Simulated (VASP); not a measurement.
Consider the following.

```xyz
6
Lattice="3.3202 0.0000 0.0000 -1.6601 2.8754 0.0000 0.0000 0.0000 12.6018" Properties=species:S:1:pos:R:3 pbc="T T T"
Ta     0.0000     0.0000     3.1504
Ta     0.0000     0.0000     9.4513
S      0.0000     1.9169     1.6036
S      1.6601     0.9585     7.9044
S      0.0000     1.9169     4.6973
S      1.6601     0.9585    10.9982
```

Method: SCAN meta-GGA, VASP's PBE PAW potentials (set 64) (plane waves; VASP). Run with 400 eV cut-off, 12×12×3 Γ-centred mesh, tetrahedra with Blöchl corrections, potentials Ta_pv S.

### Question
Give the energies of bands 13 to 26 at the high-symmetry points, in eV from the Fermi level.

### Answer

```csv
band,Γ,M,K,A,L,H
13,-2.72,-4.86,-5.14,-2.71,-4.73,-5.05
14,-2.72,-4.49,-4.95,-2.71,-4.73,-5.05
15,-2.70,-4.09,-4.26,-2.71,-4.04,-4.19
16,-2.70,-4.07,-4.26,-2.71,-4.04,-4.19
17,-2.51,-3.26,-3.67,-1.66,-3.22,-3.75
18,-1.55,-3.18,-3.67,-1.66,-3.22,-3.75
19,-1.55,-2.19,-3.12,-1.54,-1.76,-2.94
20,-1.53,-1.55,-2.76,-1.54,-1.76,-2.94
21,-1.53,-1.40,-1.99,-1.54,-1.47,-1.97
22,-0.62,-1.25,-1.99,-1.54,-1.47,-1.97
23,0.78,-0.41,0.69,1.40,-0.23,0.70
24,1.72,-0.15,0.69,1.40,-0.23,0.70
25,3.38,3.82,2.51,3.42,3.84,2.53
26,3.39,3.86,2.55,3.44,3.84,2.53
```

It has no gap at this level: it comes out as a metal or semimetal.

The structure comes from a measured TaS2 entry (P6_3/mmc) of the Crystallography Open Database, whose conditions weren't checked. It was relaxed first.
